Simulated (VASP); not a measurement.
# Si (P6_3/mmc) in VASP: notebook, part 3 of 3

VASP 6.6.1. The steps go on from the part before.

### 4 Single point, PBE (epitaxial_xy strain +2.0%)

File INCAR:

```
PREC = Accurate
ENCUT = 520
EDIFF = 1E-6
ISMEAR = 0
SIGMA = 0.01
LREAL = F
LASPH = T
NELM = 100
ALGO = Normal
ISIF = 2
LWAVE = F
LCHARG = T
GGA = PE
LELF = T
LVHAR = T
NBANDS = 16
```

File KPOINTS:

```
regular mesh
0
Gamma
  6 6 2
```

File POSCAR:

```
Si
1.0
    3.9087721501      0.0000000000      0.0000000000
   -1.9543860751      3.3850959796      0.0000000000
    0.0000000000      0.0000000000      6.3047805594
Si
4
Direct
    0.3333333333      0.6666666667     -0.0009744172
    0.6666666667      0.3333333333      0.4990255828
    0.3333333333      0.6666666667      0.3759744172
    0.6666666667      0.3333333333      0.8759744172
```

Potentials or basis: VASP PAW PBE potentials, release 64 (Si).

On the command line:

```console
> cat potpaw_PBE.64/Si/POTCAR > POTCAR
> mpirun -np 1 vasp_std > vasp.out
```

OUTCAR:

```text
PREC = Accurate
   ENCUT = 520
   EDIFF = 1E-6
   ISMEAR = 0
   LREAL = F
   LASPH = T
   NELM = 100
   ISIF = 2
   GGA = PE

 ion  position               nearest neighbor table
   1  0.333  0.667  0.999-   3 2.38   4 2.39   4 2.39   4 2.39
   2  0.667  0.333  0.499-   4 2.38   3 2.39   3 2.39   3 2.39
   3  0.333  0.667  0.376-   1 2.38   2 2.39   2 2.39   2 2.39
   4  0.667  0.333  0.876-   2 2.38   1 2.39   1 2.39   1 2.39

  LATTYP: Found a hexagonal cell.
 ALAT       =     3.9087721501
 C/A-ratio  =     1.6129823682

  Lattice vectors:

 A1 = (   3.9087721501,   0.0000000000,   0.0000000000)
 A2 = (  -1.9543860751,   3.3850959796,   0.0000000000)
 A3 = (   0.0000000000,   0.0000000000,   6.3047805594)

Analysis of symmetry for initial positions (statically):
=====================================================================
 Subroutine PRICEL returns:
 Original cell was already a primitive cell.

 Routine SETGRP: Setting up the symmetry group for a
 hexagonal supercell.

 Subroutine GETGRP returns: Found 24 space group operations
 (whereof  6 operations were pure point group operations)
 out of a pool of 24 trial point group operations.

The static configuration has the point symmetry C_3v.
 The point group associated with its full space group is D_6h.

Analysis of symmetry for dynamics (positions and initial velocities):
=====================================================================
 Subroutine PRICEL returns:
 Original cell was already a primitive cell.

 Routine SETGRP: Setting up the symmetry group for a
 hexagonal supercell.

 Subroutine GETGRP returns: Found 24 space group operations
 (whereof  6 operations were pure point group operations)
 out of a pool of 24 trial point group operations.

The dynamic configuration has the point symmetry C_3v.
 The point group associated with its full space group is D_6h.

 Subroutine INISYM returns: Found 24 space group operations
 (whereof  6 operations are pure point group operations),
 and found     1 'primitive' translations

----------------------------------------------------------------------------------------

                                     Primitive cell

  volume of cell :      83.4221

  direct lattice vectors                    reciprocal lattice vectors
     3.908772150  0.000000000  0.000000000     0.255834815  0.147706299  0.000000000
    -1.954386075  3.385095980  0.000000000     0.000000000  0.295412599  0.000000000
     0.000000000  0.000000000  6.304780559     0.000000000  0.000000000  0.158609803

  length of vectors
     3.908772150  3.908772150  6.304780559     0.295412599  0.295412599  0.158609803

  position of ions in fractional coordinates (direct lattice)
     0.333333333  0.666666667  0.999025583
     0.666666667  0.333333333  0.499025583
     0.333333333  0.666666667  0.375974417
     0.666666667  0.333333333  0.875974417

  ion indices of the primitive-cell ions
   primitive index   ion index
                 1           1
                 2           2
                 3           3
                 4           4

[... 31 lines left out ...]
  0.500000  0.000000  0.000000      3.000000
  0.166667  0.166667  0.000000      6.000000
  0.333333  0.166667  0.000000     12.000000
  0.333333  0.333333  0.000000      2.000000
  0.000000  0.000000  0.500000      1.000000
  0.166667 -0.000000  0.500000      6.000000
  0.333333 -0.000000  0.500000      6.000000
  0.500000  0.000000  0.500000      3.000000
  0.166667  0.166667  0.500000      6.000000
  0.333333  0.166667  0.500000     12.000000
  0.333333  0.333333  0.500000      2.000000
   k-points           NKPTS =     14   k-points in BZ     NKDIM =     14   number of bands    NBANDS=     16
   number of dos      NEDOS =    301   number of ions     NIONS =      4
   total plane-waves  NPLWV =  43200
   dimension x,y,z NGX =    30 NGY =   30 NGZ =   48
   dimension x,y,z NGXF=    60 NGYF=   60 NGZF=   96
   ions per type =               4
   NGX,Y,Z   is equivalent  to a cutoff of  12.76, 12.76, 12.66 a.u.
   NGXF,Y,Z  is equivalent  to a cutoff of  25.52, 25.52, 25.31 a.u.
 SYSTEM =  unknown system
   PREC   = accura    normal or accurate (medium, high low for compatibility)
   ISTART =      0    job   : 0-new  1-cont  2-samecut
   ICHARG =      2    charge: 1-file 2-atom 10-const
   ISPIN  =      1    spin polarized calculation?
   LNONCOLLINEAR =      F non collinear calculations
   LSORBIT =      F    spin-orbit coupling
   LASPH  =      T    aspherical Exc in radial PAW
   ENCUT  =  520.0 eV  38.22 Ry    6.18 a.u.   7.27  7.27 11.72*2*pi/ulx,y,z
   NELM   =    100;   NELMIN=  2; NELMDL= -5     # of ELM steps
   EDIFF  = 0.1E-05   stopping-criterion for ELM
   LREAL  =      F    real-space projection
   EDIFFG = 0.1E-04   stopping-criterion for IOM
   NSW    =      0    number of steps for IOM
   IBRION =     -1    ionic relax: 0-MD 1-quasi-New 2-CG
   NFREE  =      0    steps in history (QN), initial steepest desc. (CG)
   ISIF   =      2    stress and relaxation
   ISYM   =      2    0-nonsym 1-usesym 2-fastsym
   POTIM  = 0.5000    time-step for ionic-motion
   TEBEG  =    0.0;   TEEND  =   0.0 temperature during run
   PSTRESS=    0.0 pullay stress
   NELECT =      16.0000    total number of electrons
   NUPDOWN=      -1.0000    fix difference up-down
   EMIN   =  10.00;   EMAX   =-10.00  energy-range for DOS
   EFERMI =   0.00;   METHOD = LEGACY
   ISMEAR =     0;   SIGMA  =   0.01  broadening in eV -4-tet -1-fermi 0-gaus
   EFERMI_NEDOS =   21; number of points for ismear=-14 and -15
   IALGO  =     38    algorithm
   IMIX   =      4    mixing-type and parameters
     AMIX     =   0.40;   BMIX     =  1.00
     AMIX_MAG =   1.60;   BMIX_MAG =  1.00
  volume/ion in A,a.u.               =      20.86       140.74
  Fermi-wavevector in a.u.,A,eV,Ry     =   0.944107  1.784103 12.127381  0.891337
  Thomas-Fermi vector in A             =   2.071879
   LORBIT       =      0    0 simple, 1 ext, 2 COOP (PROOUT), +10 PAW based schemes
   GGA     = PE    functional components
   LHFCALC =     F    Hartree Fock is set to
   AEXX    =    0.0000 exact exchange contribution
   IVDW    =     0    specifies the selected vdW correction
   LEPSILON=     F    determine dielectric tensor
   LRPA    =     F    only Hartree local field effects (RPA)
 non-spin polarized calculation
 Gauss-broadening in eV      SIGMA  =   0.01
  energy-cutoff  :      520.00
  volume of cell :       83.42
 maximum number of plane-waves:      2297
 NGX is ok and might be reduce to    30
   NGX = 15   NGY = 15   NGZ = 23

 number of electron      16.0000000 magnetization

 Free energy of the ion-electron system (eV)
  ---------------------------------------------------
  ext. energy  EPLUGINS =         0.00000000
  ---------------------------------------------------
  free energy    TOTEN  =       -21.62546059 eV

  energy without entropy =      -21.62546059  energy(sigma->0) =      -21.62546059

 E-fermi :   5.6642     XC(G=0):  -9.2406

 val. band max:        5.6223409062   @ k =   0.0000   0.0000   0.0000
 cond. band min:       6.0312445579   @ k =   0.5000   0.0000   0.0000
 fundamental gap:      0.4089036516
 Fermi energy:         5.6642200119

 k-point     1 :       0.0000    0.0000    0.0000
  band No.  band energies     occupation
      1      -6.2744      2.00000
      2      -3.9465      2.00000
      3      -1.3400      2.00000
      4       4.0590      2.00000
      5       4.0590      2.00000
      6       5.4510      2.00000
[... 243 lines left out ...]
      3      -1.6350      2.00000
      4      -1.6350      2.00000
      5       1.3771      2.00000
      6       1.3771      2.00000
[... 8 lines left out ...]
     15      11.8404      0.00000
     16      11.8404      0.00000

------------------------ aborting loop because EDIFF is reached ----------------------------------------

  FORCE on cell =-STRESS in cart. coord.  units (eV):
  Direction    XX          YY          ZZ          XY          YZ          ZX
  --------------------------------------------------------------------------------------
  -------------------------------------------------------------------------------------
  Total       -1.5830712     -1.5830712      0.5845567      0.0000000      0.0000000      0.0000000
  in kB      -30.4039294    -30.4039294     11.2267980      0.0000000      0.0000000      0.0000000
  external PRESSURE =     -16.5270203 kB  Pullay stress =       0.0000000 kB

 VOLUME and BASIS-vectors are now :
 -----------------------------------------------------------------------------
  energy-cutoff  :      520.00
  volume of cell :       83.42
      direct lattice vectors                 reciprocal lattice vectors
     3.908772150  0.000000000  0.000000000     0.255834815  0.147706299  0.000000000
    -1.954386075  3.385095980  0.000000000     0.000000000  0.295412599  0.000000000
     0.000000000  0.000000000  6.304780559     0.000000000  0.000000000  0.158609803

 POSITION                                       TOTAL-FORCE (eV/Angst)
 -----------------------------------------------------------------------------------
     -0.00000      2.25673      6.29864        -0.000000      0.000000     -0.065826
      1.95439      1.12837      3.14625         0.000000     -0.000000     -0.065826
     -0.00000      2.25673      2.37044         0.000000      0.000000      0.065826
      1.95439      1.12837      5.52283        -0.000000     -0.000000      0.065826
 -----------------------------------------------------------------------------------
    total drift:                               -0.000000      0.000000     -0.000000

  FREE ENERGIE OF THE ION-ELECTRON SYSTEM (eV)
  ---------------------------------------------------
  free  energy   TOTEN  =       -21.6254605868 eV

  energy  without entropy=      -21.6254605868  energy(sigma->0) =      -21.62546059
```

OSZICAR:

```text
N       E                     dE             d eps       ncg     rms          rms(c)
DAV:   1     0.257865192997E+02    0.25787E+02   -0.58604E+03   448   0.812E+02
DAV:   2    -0.200941731059E+02   -0.45881E+02   -0.41897E+02   648   0.120E+02
DAV:   3    -0.219262016295E+02   -0.18320E+01   -0.18173E+01   592   0.218E+01
DAV:   4    -0.219486002341E+02   -0.22399E-01   -0.22364E-01   584   0.311E+00
DAV:   5    -0.219490569820E+02   -0.45675E-03   -0.45673E-03   568   0.405E-01    0.655E+00
DAV:   6    -0.217277168337E+02    0.22134E+00   -0.86577E-02   520   0.138E+00    0.398E+00
DAV:   7    -0.216220796572E+02    0.10564E+00   -0.18934E-01   528   0.214E+00    0.218E-01
DAV:   8    -0.216247501120E+02   -0.26705E-02   -0.13254E-02   536   0.565E-01    0.105E-01
DAV:   9    -0.216253385886E+02   -0.58848E-03   -0.70668E-04   568   0.149E-01    0.784E-02
DAV:  10    -0.216254569494E+02   -0.11836E-03   -0.13558E-04   504   0.574E-02    0.104E-02
DAV:  11    -0.216254588050E+02   -0.18556E-05   -0.35461E-06   584   0.105E-02    0.581E-03
DAV:  12    -0.216254607293E+02   -0.19242E-05   -0.20927E-06   488   0.751E-03    0.708E-04
DAV:  13    -0.216254605868E+02    0.14252E-06   -0.13129E-07   288   0.190E-03
   1 F= -.21625461E+02 E0= -.21625461E+02  d E =-.378619E-11
```

It took 26 s on 1 thread of Intel Xeon Platinum 8259CL at 2.50GHz (Skylake/Cascade Lake), shared host; peak memory 0.18 GiB.

What came out:

| Item | Value |
| --- | --- |
| Free energy | -21.6255 eV |
| Pressure | -1.7 GPa |
| Largest force | 0.066 eV/Å |
| Band gap on the k mesh | 0.41 eV, indirect (least direct gap 0.69 eV) |

Forces in eV/Å, atoms in the order of the input:
```
Si   0.000  0.000 -0.066
Si   0.000  0.000 -0.066
Si   0.000  0.000  0.066
Si   0.000  0.000  0.066
```

Levels at points of the mesh, in eV from the valence-band top:
| k point | band 4 | band 5 | band 6 | band 7 | band 8 | band 9 | band 10 | band 11 | band 12 | band 13 |
| --- | --- | --- | --- | --- | --- | --- | --- | --- | --- | --- |
| (0.00, 0.00, 0.00) | -1.56 | -1.56 | -0.17 | 0.00 | 0.00 | 0.69 | 1.95 | 1.95 | 2.70 | 3.05 |
| (0.50, 0.00, 0.00) | -5.76 | -4.45 | -3.00 | -2.80 | -1.35 | 0.41 | 2.35 | 3.14 | 3.21 | 4.65 |
| (0.00, 0.00, 0.50) | -3.96 | -0.96 | -0.96 | -0.96 | -0.96 | 1.53 | 1.53 | 2.95 | 2.95 | 2.95 |
| (0.50, 0.00, 0.50) | -7.07 | -2.36 | -2.36 | -2.23 | -2.23 | 0.98 | 0.98 | 1.83 | 1.83 | 5.68 |

Caveat: the k mesh is coarse (spacing up to 0.50 Å⁻¹), so the values aren't converged.

### 5 Single point, PBE (epitaxial_xy strain +3.0%)

File INCAR:

```
  PREC = Accurate
  ENCUT = 520
  EDIFF = 1E-6
  ISMEAR = 0
  SIGMA = 0.01
  LREAL = F
  LASPH = T
  NELM = 100
  ALGO = Normal
  ISIF = 2
  LWAVE = F
  LCHARG = F
  GGA = PE
  NBANDS = 16
```

File KPOINTS:

```
Automatic mesh
0
Gamma
  6 6 2
```

File POSCAR:

```
Si
1.0
    3.9470934457      0.0000000000      0.0000000000
   -1.9735467229      3.4182831951      0.0000000000
    0.0000000000      0.0000000000      6.2863334732
Si
4
Direct
    0.3333333333      0.6666666667     -0.0016953253
    0.6666666667      0.3333333333      0.4983046747
    0.3333333333      0.6666666667      0.3766953253
    0.6666666667      0.3333333333      0.8766953253
```

On the command line:

```console
> cat potpaw_PBE.64/Si/POTCAR > POTCAR
> mpirun -np 1 vasp_std > vasp.out
```

Run time: 25 s. Hardware: 1 thread of Intel Xeon Platinum 8259CL at 2.50GHz (Skylake/Cascade Lake), shared host; peak memory 0.19 GiB.

It converged, with:

```
Free energy            : -21.5836 eV
Pressure               : -2.9 GPa
Largest force          : 0.073 eV/Å
Band gap on the k mesh : 0.39 eV, indirect (least direct gap 0.51 eV)
```

Forces on the atoms (eV/Å):
```
Si   0.000  0.000 -0.073
Si   0.000  0.000 -0.073
Si   0.000  0.000  0.073
Si   0.000  0.000  0.073
```

Stress tensor (GPa, compression positive):
```
-5.01  0.00  0.00
 0.00 -5.01  0.00
 0.00  0.00  1.27
```

Levels at points of the mesh, in eV from the valence-band top:
```
           k point  band 5  band 6  band 7  band 8  band 9  band 10  band 11  band 12
(0.00, 0.00, 0.00)   -1.59   -0.10    0.00    0.00    0.51     1.92     1.92     2.78
(0.50, 0.00, 0.00)   -4.36   -2.99   -2.73   -1.30    0.39     2.34     3.15     3.30
(0.00, 0.00, 0.50)   -0.98   -0.98   -0.98   -0.98    1.38     1.38     2.92     2.92
(0.50, 0.00, 0.50)   -2.33   -2.33   -2.13   -2.13    1.00     1.00     1.91     1.91
```

Caveat: the k mesh is coarse (spacing up to 0.50 Å⁻¹), so the values aren't converged. A k mesh can miss the band edges.

### 6 Single point, PBE (epitaxial_xy strain +4.0%)

File INCAR:

```
SYSTEM = Si
PREC     = Accurate       ! precision mode
ENCUT    = 520            ! plane-wave cutoff, eV
EDIFF    = 1E-6           ! SCF threshold, eV
ISMEAR   = 0              ! smearing method
SIGMA    = 0.01           ! smearing width, eV
LREAL    = .False.        ! projectors in reciprocal space
LASPH    = .True.         ! aspherical terms in the spheres
NELM     = 60             ! most SCF steps
ALGO     = Normal         ! electronic algorithm
ISIF     = 2              ! what is computed and relaxed
LWAVE    = .False.        ! write WAVECAR
LCHARG   = .True.         ! write CHGCAR
GGA      = PE             ! functional
LELF     = .True.         ! ELF
LVHAR    = .True.       
NBANDS   = 16             ! bands
```

File KPOINTS:

```
Automatic mesh
0
Gamma
  6 6 2
  0 0 0
```

File POSCAR:

```
Si
1.0
    3.9854147413      0.0000000000      0.0000000000
   -1.9927073707      3.4514704106      0.0000000000
    0.0000000000      0.0000000000      6.2724051797
Si
4
Direct
    0.3333333333      0.6666666667     -0.0022867815
    0.6666666667      0.3333333333      0.4977132185
    0.3333333333      0.6666666667      0.3772867815
    0.6666666667      0.3333333333      0.8772867815
```

Potentials or basis: VASP PAW PBE potentials, release 64 (Si).

On the command line:

```console
> cat potpaw_PBE.64/Si/POTCAR > POTCAR
> mpirun -np 1 vasp_std > vasp.out
```

Wall time 29 s (1 thread of Intel Xeon Platinum 8259CL at 2.50GHz (Skylake/Cascade Lake), shared host); peak memory 0.18 GiB.

The run converged. Its results:

* Free energy: -21.5221 eV
* Pressure: -4.1 GPa
* Largest force: 0.083 eV/Å
* Band gap on the k mesh: 0.35 eV, direct

Forces in eV/Å, atoms in the order of the input:
```
Si   0.000  0.000 -0.083
Si   0.000  0.000 -0.083
Si   0.000  0.000  0.083
Si   0.000  0.000  0.083
```

Stress tensor (GPa, compression positive):
```
-6.83  0.00  0.00
 0.00 -6.83  0.00
 0.00  0.00  1.34
```

Levels at points of the mesh, in eV from the valence-band top:
```tsv
k point	band 5	band 6	band 7	band 8	band 9	band 10	band 11	band 12
(0.00, 0.00, 0.00)	-1.62	-0.05	0.00	0.00	0.35	1.88	1.88	2.58
(0.50, 0.00, 0.00)	-4.28	-2.97	-2.66	-1.26	0.38	2.33	3.15	3.38
(0.00, 0.00, 0.50)	-1.00	-1.00	-1.00	-1.00	1.25	1.25	2.90	2.90
(0.50, 0.00, 0.50)	-2.31	-2.31	-2.04	-2.04	1.00	1.00	1.98	1.98
```

Caveat: the k mesh is coarse (spacing up to 0.50 Å⁻¹), so the values aren't converged. A k mesh can miss the band edges.

### 7 Summary

| cell | gap on the mesh (eV) | pressure (GPa) | largest force (eV/Å) |
| --- | --- | --- | --- |
| epitaxial_xy strain -1.0% | 0.42 | 2.9 | 0.03 |
| epitaxial_xy strain +1.0% | 0.42 | -0.3 | 0.05 |
| epitaxial_xy strain +2.0% | 0.41 | -1.7 | 0.07 |
| epitaxial_xy strain +3.0% | 0.39 | -2.9 | 0.07 |
| epitaxial_xy strain +4.0% | 0.35 | -4.1 | 0.08 |

Alike in all rows: task single point; level PBE; potentials or basis VASP PAW PBE potentials, release 64 (Si); no spin polarisation; k mesh 6 × 6 × 2; cutoff (eV) 520; smearing gaussian 0.01 eV; the mesh is coarse, so values aren't converged.

Caveats: all runs use coarse meshes.

Total energies depend on the potentials used, so only differences within one code and one set of settings carry meaning.
